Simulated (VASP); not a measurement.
Consider the following.

```
Pb4SSe3
1.0
    0.00000     3.02750     3.02750
    3.02750     0.00000     3.02750
   12.10370    12.10370     0.00628
Pb Se S
4 3 1
Direct
  0.00960   0.00960   0.99280
  0.00294   0.00294   0.24779
  0.99706   0.99706   0.50221
  0.99040   0.99040   0.75720
  0.50596   0.50596   0.12053
  0.50000   0.50000   0.37500
  0.49404   0.49404   0.62947
  0.50000   0.50000   0.87500
```

Computed with PBEsol GGA, VASP's PBE PAW potentials (set 64) (plane waves; VASP). Run with 400 eV cut-off, 7×7×2 Γ-centred mesh, tetrahedra with Blöchl corrections, potentials Pb_d Se S.

The cores are frozen, which limits the accuracy of field gradients.

**Question.** Give the principal components of the electric field gradient (V/Å²) and the asymmetry η at each nucleus.

**Answer.** 
```csv
atom,Vxx,Vyy,Vzz,η
Pb1,0.0,0.0,0.0,-
Pb2,1.8,1.8,-3.5,0.00
Pb3,1.8,1.8,-3.5,0.00
Pb4,0.0,0.0,0.0,-
Se5,-4.4,-4.4,8.9,0.00
Se6,-4.2,-4.2,8.4,0.00
Se7,-4.4,-4.4,8.9,0.00
S8,6.2,6.2,-12.5,0.00
```

The structure was generated: Pb4SSe3 was put into an ordered model structure (R-3m), which need not be its known phase. It was relaxed first.
